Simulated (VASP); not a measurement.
Level of theory: PBE GGA, VASP's PBE PAW potentials (set 64) (plane waves; VASP).

VASP ran on this input.

File POSCAR:
```
SnSe2
1
    1.9012880000    -3.2833080000     0.0000000000
    1.9012880000     3.2833080000     0.0000000000
    0.0000000000     0.0000000000     6.3106940000
Sn Se
1 2
Direct
  0.0000000000   0.0000000000   0.0000000000
  0.3333330000   0.6666670000   0.2500000000
  0.6883030000   0.3549690000   0.7500000000
```

### INCAR
```
PREC = Accurate
EDIFF = 1E-6   # SCF stop (eV)
LREAL = F   # projection in real space or not
LWAVE = F
SIGMA = 0.05   # width (eV)
LASPH = T
ISMEAR = 0   # Gaussian
ALGO = Normal   # blocked Davidson
ENCUT = 400   # plane-wave cut-off (eV)
LCHARG = F
NELM = 100   # most electronic steps
ISIF = 2
GGA = PE
SYSTEM = SnSe2
LMAXMIX = 4   # l cut-off of mixed one-centre charges
```

KPOINTS:
```
Automatic mesh
0
Gamma
6 6 3
0 0 0
```

POTCAR, in this order: Sn_d Se (PBE.64 set). Program: vasp_std.

Q: What will the output report for the number of irreducible k-points (NKPTS), number of bands (NBANDS), largest plane-wave count, number of space-group operations, FFT grid (NGX, NGY, NGZ)?

A: 
```
Property                                       Value
--------------------------------------  ------------
number of irreducible k-points (NKPTS)            56
number of bands (NBANDS)                          17
largest plane-wave count                        1442
number of space-group operations                   1
FFT grid (NGX, NGY, NGZ)                28 × 28 × 42
```

The compound is SnSe2 in the 1T layered structure. The cell was not relaxed at this level, atoms are displaced from their ideal sites.
